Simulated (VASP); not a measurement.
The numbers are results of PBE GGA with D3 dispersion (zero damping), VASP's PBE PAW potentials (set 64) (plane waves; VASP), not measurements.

VASP input:

**INCAR**
```
NEDOS = 601
ISMEAR = -5
LREAL = F   ! projection in real space or not
LMAXMIX = 4
ISIF = 2   ! forces and stress, cell fixed
LWAVE = F
SYSTEM = CdSe
ENCUT = 520
EDIFF = 1E-7   ! SCF stop (eV)
PREC = Accurate
ALGO = Normal   ! blocked Davidson
LASPH = T
LCHARG = T
NELM = 100   ! most electronic steps
GGA = PE
LORBIT = 11   ! lm-projected
IVDW = 11   ! D3, zero damping
LEFG = T
```

POSCAR:
```
CdSe
14.1264310
  0.1533386354  -0.2655902902   0.0000000000
  0.1533386354   0.2655902902   0.0000000000
  0.0000000000   0.0000000000   0.4999999959
Cd Se
2 2
Cartesian
  0.1533386354  -0.0885302738   0.2500229760
  0.1533386354   0.0885302738   0.0000229781
  0.1533386354  -0.0885302738   0.4379770183
  0.1533386354   0.0885302738   0.1879770204
```

File KPOINTS:
```
Automatic mesh
0
Gamma
7 7 4
0 0 0
```

POTCAR, in this order: Cd Se (PBE.64 set). Program: vasp_std.

Output

OUTCAR:
```
 ion  position               nearest neighbor table
   1  0.667  0.333  0.500-   4 2.65   4 2.65   4 2.65   3 2.66
   2  0.333  0.667  0.000-   3 2.65   3 2.65   3 2.65   4 2.66
   3  0.667  0.333  0.876-   2 2.65   2 2.65   2 2.65   1 2.66
   4  0.333  0.667  0.376-   1 2.65   1 2.65   1 2.65   2 2.66
  LATTYP: Found a hexagonal cell.
 ALAT       =     4.3322550963
 C/A-ratio  =     1.6303784715
 Subroutine PRICEL returns:
 Original cell was already a primitive cell.
 Subroutine GETGRP returns: Found 12 space group operations
The static configuration has the point symmetry C_3v.
 The point group associated with its full space group is C_6v.
The dynamic configuration has the point symmetry C_3v.
 Subroutine INISYM returns: Found 12 space group operations
 Subroutine IBZKPT returns following result:
 Found     24 irreducible k-points:

 Following reciprocal coordinates:
            Coordinates               Weight
  0.000000  0.000000  0.000000      1.000000
  0.142857  0.000000  0.000000      6.000000
  0.285714  0.000000  0.000000      6.000000
  0.428571 -0.000000  0.000000      6.000000
  0.142857  0.142857  0.000000      6.000000
  0.285714  0.142857  0.000000     12.000000
  0.428571  0.142857  0.000000      6.000000
  0.285714  0.285714  0.000000      6.000000
  0.000000  0.000000  0.250000      2.000000
  0.142857  0.000000  0.250000     12.000000
  0.285714  0.000000  0.250000     12.000000
  0.428571 -0.000000  0.250000     12.000000
  0.142857  0.142857  0.250000     12.000000
  0.285714  0.142857  0.250000     24.000000
  0.428571  0.142857  0.250000     12.000000
  0.285714  0.285714  0.250000     12.000000
  0.000000  0.000000  0.500000      1.000000
  0.142857  0.000000  0.500000      6.000000
  0.285714  0.000000  0.500000      6.000000
  0.428571 -0.000000  0.500000      6.000000
  0.142857  0.142857  0.500000      6.000000
  0.285714  0.142857  0.500000     12.000000
  0.428571  0.142857  0.500000      6.000000
  0.285714  0.285714  0.500000      6.000000
   k-points           NKPTS =     24   k-points in BZ     NKDIM =     24   number of bands    NBANDS=     22
   number of dos      NEDOS =    601   number of ions     NIONS =      4
   total plane-waves  NPLWV =  55296
   dimension x,y,z NGX =    32 NGY =   32 NGZ =   54
   dimension x,y,z NGXF=    64 NGYF=   64 NGZF=  108
   ions per type =               2   2
   PREC   = accura    normal or accurate (medium, high low for compatibility)
   ISTART =      0    job   : 0-new  1-cont  2-samecut
   ICHARG =      2    charge: 1-file 2-atom 10-const
   ISPIN  =      1    spin polarized calculation?
   LNONCOLLINEAR =      F non collinear calculations
   LSORBIT =      F    spin-orbit coupling
   INIWAV =      1    electr: 0-lowe 1-rand  2-diag
   ENCUT  =  520.0 eV  38.22 Ry    6.18 a.u.   8.06  8.06 13.13*2*pi/ulx,y,z
   NELM   =    100;   NELMIN=  2; NELMDL= -5     # of ELM steps
   EDIFF  = 0.1E-06   stopping-criterion for ELM
   LREAL  =      F    real-space projection
   NLSPLINE    = F    spline interpolate recip. space projectors
   LMAXMIX     =    4 max onsite mixed and CHGCAR
   VOSKOWN=      0    Vosko Wilk Nusair interpolation
   EDIFFG = 0.1E-05   stopping-criterion for IOM
   NSW    =      0    number of steps for IOM
   NBLOCK =      1;   KBLOCK =      1    inner block; outer block
   IBRION =     -1    ionic relax: 0-MD 1-quasi-New 2-CG
   NFREE  =      0    steps in history (QN), initial steepest desc. (CG)
   ISIF   =      2    stress and relaxation
   ISYM   =      2    0-nonsym 1-usesym 2-fastsym
   TEIN   =    0.0    initial temperature
   TEBEG  =    0.0;   TEEND  =   0.0 temperature during run
   SMASS  =  -3.00    Nose mass-parameter (am)
   PSTRESS=    0.0 pullay stress
...
```

### OSZICAR
```
       N       E                     dE             d eps       ncg     rms          rms(c)
DAV:   1     0.245093103814E+03    0.24509E+03   -0.17407E+04  1056   0.148E+03
DAV:   2     0.203042175889E+01   -0.24306E+03   -0.23810E+03  1188   0.349E+02
DAV:   3    -0.115969852816E+02   -0.13627E+02   -0.13582E+02  1254   0.821E+01
DAV:   4    -0.117193560761E+02   -0.12237E+00   -0.12234E+00  1146   0.771E+00
DAV:   5    -0.117204033027E+02   -0.10472E-02   -0.10472E-02  1272   0.663E-01    0.880E+00
DAV:   6    -0.109972352737E+02    0.72317E+00   -0.16469E+00  1268   0.127E+01    0.685E+00
DAV:   7    -0.109659905293E+02    0.31245E-01   -0.60563E-01  1170   0.432E+00    0.260E+00
DAV:   8    -0.109638066826E+02    0.21838E-02   -0.69774E-02  1092   0.293E+00    0.384E-01
DAV:   9    -0.109636998072E+02    0.10688E-03   -0.10014E-02  1188   0.129E+00    0.132E-01
DAV:  10    -0.109638123032E+02   -0.11250E-03   -0.10317E-03  1200   0.398E-01    0.771E-02
DAV:  11    -0.109639233105E+02   -0.11101E-03   -0.25524E-04  1122   0.109E-01    0.207E-02
DAV:  12    -0.109639084598E+02    0.14851E-04   -0.10128E-04  1354   0.109E-01    0.882E-03
DAV:  13    -0.109639110520E+02   -0.25922E-05   -0.14856E-05  1104   0.322E-02    0.632E-03
DAV:  14    -0.109639110467E+02    0.52510E-08   -0.95644E-07  1170   0.485E-03
   1 F= -.12009852E+02 E0= -.12009852E+02  d E =0.000000E+00
```

### OUTCAR
```
------------------------ aborting loop because EDIFF is reached ----------------------------------------
 Edisp (eV)   -1.04594
  FORCE on cell =-STRESS in cart. coord.  units (eV):
  Direction    XX          YY          ZZ          XY          YZ          ZX
  --------------------------------------------------------------------------------------
  Total      -0.01572    -0.01572     0.03800     0.00000     0.00000     0.00000
  in kB      -0.21941    -0.21941     0.53025     0.00000     0.00000     0.00000
  external pressure =        0.03 kB  Pullay stress =        0.00 kB
  volume of cell :      114.81
      direct lattice vectors                 reciprocal lattice vectors
     2.166127653 -3.751842909  0.000000000     0.230826655 -0.133267840  0.000000000
     2.166127653  3.751842909  0.000000000     0.230826655  0.133267840  0.000000000
     0.000000000  0.000000000  7.063215442     0.000000000  0.000000000  0.141578578
  FREE ENERGIE OF THE ION-ELECTRON SYSTEM (eV)
  ---------------------------------------------------
  free  energy   TOTEN  =       -12.0098523813 eV

  energy  without entropy=      -12.0098523813  energy(sigma->0) =      -12.00985238

 total charge

# of ion       s       p       d       tot
------------------------------------------
    1        0.441   0.303   9.555  10.298
    2        0.441   0.303   9.555  10.298
    3        1.444   2.388   0.021   3.853
    4        1.444   2.388   0.021   3.853
--------------------------------------------------
tot          3.769   5.383  19.151  28.303

 Electric field gradients after diagonalization (V/A^2)
 (convention: |V_zz| > |V_xx| > |V_yy|)
----------------------------------------------------------------------
 ion       V_xx      V_yy      V_zz     asymmetry (V_yy - V_xx)/ V_zz
----------------------------------------------------------------------
   1      -1.088    -1.085     2.173       0.001
   2      -1.088    -1.085     2.173       0.001
   3      -0.645    -0.644     1.289       0.001
   4      -0.645    -0.644     1.289       0.001
```
(Selected blocks of OUTCAR.)

The compound is CdSe in the wurtzite structure. It was relaxed first.
